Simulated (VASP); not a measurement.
All values below come from PBE GGA, VASP's PBE PAW potentials (set 64) (plane waves; VASP).

Input for VASP

**INCAR**
```
SIGMA = 0.05   ! width (eV)
LREAL = .FALSE.
GGA = PE   ! PBE
PREC = Accurate
LWAVE = .FALSE.
NELM = 100   ! most electronic steps
LCHARG = .FALSE.
ISIF = 2
LMAXMIX = 4   ! l cut-off of mixed one-centre charges
SYSTEM = ZnF2
ENCUT = 400   ! plane-wave cut-off (eV)
ALGO = Normal   ! blocked Davidson
EDIFF = 1E-6   ! SCF stop (eV)
LASPH = .TRUE.   ! aspherical one-centre terms
ISMEAR = -1   ! Fermi-Dirac
```

File POSCAR:
```
ZnF2
1
    4.7235000000     0.0000000000     0.0000000000
    0.0000000000     4.7235000000     0.0000000000
    0.0000000000     0.0000000000     3.1456500000
Zn F
2 4
Direct
  0.0000000000   0.0000000000   0.0000000000
  0.5000000000   0.5000000000   0.5000000000
  0.3030000000   0.3030000000   0.0000000000
  0.8030000000   0.1970000000   0.5000000000
  0.1970000000   0.8030000000   0.5000000000
  0.6970000000   0.6970000000   0.0000000000
```

File KPOINTS:
```
Automatic mesh
0
Gamma
  4 4 6
```

POTCAR, in this order: Zn F (PBE.64 set). Program: vasp_std.

Output of the run:

**OUTCAR**
```
 ion  position               nearest neighbor table
   1  0.000  0.000  0.000-   3 2.02   6 2.02   5 2.05   4 2.05   4 2.05   5 2.05
   2  0.500  0.500  0.500-   4 2.02   5 2.02   3 2.05   6 2.05   3 2.05   6 2.05
   3  0.303  0.303  0.000-   1 2.02   2 2.05   2 2.05
   4  0.803  0.197  0.500-   2 2.02   1 2.05   1 2.05
   5  0.197  0.803  0.500-   2 2.02   1 2.05   1 2.05
   6  0.697  0.697  0.000-   1 2.02   2 2.05   2 2.05
  LATTYP: Found a simple tetragonal cell.
 ALAT       =     4.7235000000
 C/A-ratio  =     0.6659574468
 Subroutine PRICEL returns:
 Original cell was already a primitive cell.
 Subroutine GETGRP returns: Found 16 space group operations
The static configuration has the point symmetry D_2h.
 The point group associated with its full space group is D_4h.
The dynamic configuration has the point symmetry D_2h.
 Subroutine INISYM returns: Found 16 space group operations
 Subroutine IBZKPT returns following result:
 Found     24 irreducible k-points:

 Following reciprocal coordinates:
            Coordinates               Weight
  0.000000  0.000000  0.000000      1.000000
  0.250000  0.000000  0.000000      4.000000
  0.500000  0.000000  0.000000      2.000000
  0.250000  0.250000  0.000000      4.000000
  0.500000  0.250000  0.000000      4.000000
  0.500000  0.500000  0.000000      1.000000
  0.000000  0.000000  0.166667      2.000000
  0.250000  0.000000  0.166667      8.000000
  0.500000  0.000000  0.166667      4.000000
  0.250000  0.250000  0.166667      8.000000
  0.500000  0.250000  0.166667      8.000000
  0.500000  0.500000  0.166667      2.000000
  0.000000  0.000000  0.333333      2.000000
  0.250000  0.000000  0.333333      8.000000
  0.500000  0.000000  0.333333      4.000000
  0.250000  0.250000  0.333333      8.000000
  0.500000  0.250000  0.333333      8.000000
  0.500000  0.500000  0.333333      2.000000
...
```

File OSZICAR:
```
       N       E                     dE             d eps       ncg     rms          rms(c)
DAV:   1     0.543693038079E+03    0.54369E+03   -0.23946E+04  1496   0.192E+03
DAV:   2     0.303885711002E+02   -0.51330E+03   -0.49250E+03  1664   0.484E+02
DAV:   3    -0.249095792952E+02   -0.55298E+02   -0.55022E+02  1733   0.176E+02
DAV:   4    -0.258971138520E+02   -0.98753E+00   -0.98683E+00  1656   0.258E+01
DAV:   5    -0.259060422693E+02   -0.89284E-02   -0.89280E-02  1761   0.232E+00    0.143E+01
DAV:   6    -0.232053177431E+02    0.27007E+01   -0.76399E+00  2387   0.451E+01    0.885E+00
DAV:   7    -0.232945611740E+02   -0.89243E-01   -0.21159E+00  1488   0.103E+01    0.542E+00
DAV:   8    -0.233169195798E+02   -0.22358E-01   -0.71630E-01  2351   0.190E+01    0.192E+00
DAV:   9    -0.232560657442E+02    0.60854E-01   -0.18946E-01  2480   0.138E+01    0.358E-01
DAV:  10    -0.232585002400E+02   -0.24345E-02   -0.66511E-02  2221   0.428E+00    0.233E-01
DAV:  11    -0.232584180755E+02    0.82165E-04   -0.93994E-03  2026   0.155E+00    0.869E-02
DAV:  12    -0.232586060923E+02   -0.18802E-03   -0.21488E-03  1579   0.335E-01    0.565E-02
DAV:  13    -0.232585381815E+02    0.67911E-04   -0.22850E-04  1898   0.274E-01    0.979E-03
DAV:  14    -0.232585377200E+02    0.46151E-06   -0.22993E-05  1780   0.169E-01    0.725E-03
DAV:  15    -0.232585376150E+02    0.10500E-06   -0.12697E-05  2057   0.798E-02    0.255E-03
DAV:  16    -0.232585376675E+02   -0.52530E-07   -0.75454E-07   892   0.652E-03
   1 F= -.23258538E+02 E0= -.23258538E+02  d E =-.158906E-10
```

**OUTCAR**
```
------------------------ aborting loop because EDIFF is reached ----------------------------------------
  FORCE on cell =-STRESS in cart. coord.  units (eV):
  Direction    XX          YY          ZZ          XY          YZ          ZX
  --------------------------------------------------------------------------------------
  Total       -2.5250114     -2.5250114     -2.1590428      0.0000000      0.0000000      0.0000000
  in kB      -57.6415543    -57.6415543    -49.2871370      0.0000000      0.0000000      0.0000000
  external PRESSURE =     -54.8567485 kB  Pullay stress =       0.0000000 kB
  volume of cell :       70.18
      direct lattice vectors                 reciprocal lattice vectors
     4.723500000  0.000000000  0.000000000     0.211707420  0.000000000  0.000000000
     0.000000000  4.723500000  0.000000000     0.000000000  0.211707420  0.000000000
     0.000000000  0.000000000  3.145650000     0.000000000  0.000000000  0.317899321
 POSITION                                       TOTAL-FORCE (eV/Angst)
 -----------------------------------------------------------------------------------
      0.00000      0.00000      0.00000        -0.000000      0.000000     -0.000000
      2.36175      2.36175      1.57282        -0.000000      0.000000     -0.000000
      1.43122      1.43122      0.00000        -0.013724     -0.013724     -0.000000
      3.79297      0.93053      1.57282        -0.013724      0.013724     -0.000000
      0.93053      3.79297      1.57282         0.013724     -0.013724     -0.000000
      3.29228      3.29228      0.00000         0.013724      0.013724      0.000000
 -----------------------------------------------------------------------------------
    total drift:                               -0.000000      0.000000      0.000000
  FREE ENERGIE OF THE ION-ELECTRON SYSTEM (eV)
  ---------------------------------------------------
  free  energy   TOTEN  =       -23.2585376675 eV

  energy  without entropy=      -23.2585376675  energy(sigma->0) =      -23.25853767
```
(Selected blocks of OUTCAR.)

OUTCAR:
```
 val. band max:       -1.2599460183   @ k =   0.0000   0.0000   0.0000

 cond. band min:       2.2226976142   @ k =   0.0000   0.0000   0.0000


 Fermi energy:        -0.1115972448

 k-point     1 :       0.0000    0.0000    0.0000
  band No.  band energies     occupation
      1     -23.0534      2.00000
      2     -22.2949      2.00000
      3     -22.2949      2.00000
      4     -22.2574      2.00000
      5      -7.4024      2.00000
      6      -6.5360      2.00000
      7      -5.7610      2.00000
      8      -5.7610      2.00000
      9      -5.6980      2.00000
     10      -4.5824      2.00000
     11      -4.5824      2.00000
     12      -4.4374      2.00000
     13      -4.2971      2.00000
     14      -4.2240      2.00000
     15      -4.1813      2.00000
     16      -4.1813      2.00000
     17      -4.1359      2.00000
     18      -3.7331      2.00000
     19      -3.2746      2.00000
     20      -2.8508      2.00000
     21      -2.7661      2.00000
     22      -2.7661      2.00000
     23      -2.4056      2.00000
     24      -1.6002      2.00000
     25      -1.6002      2.00000
     26      -1.2599      2.00000
     27       2.2227      0.00000
     28       8.0425      0.00000
     29       8.4060      0.00000
     30       8.4060      0.00000
     31      12.2553      0.00000

 k-point     2 :       0.2500    0.0000    0.0000
  band No.  band energies     occupation
      1     -22.9615      2.00000
      2     -22.4616      2.00000
      3     -22.2764      2.00000
      4     -22.2190      2.00000
      5      -7.1136      2.00000
      6      -6.4461      2.00000
      7      -5.7480      2.00000
      8      -5.7414      2.00000
      9      -5.5300      2.00000
     10      -5.1059      2.00000
     11      -5.0798      2.00000
     12      -4.5994      2.00000
     13      -4.4164      2.00000
     14      -4.3396      2.00000
     15      -4.0439      2.00000
     16      -3.9579      2.00000
     17      -3.8473      2.00000
...
```

At this cut-off the stress carries a Pulay error, which pulls relaxed volumes low.

The structure is a typed ZnF2 crystal (P4_2/mnm). The cell was not relaxed at this level. The run is one of a series of settings (KPOINTS 4×4×6 Γ-centred mesh against the base run), some of them coarse on purpose.
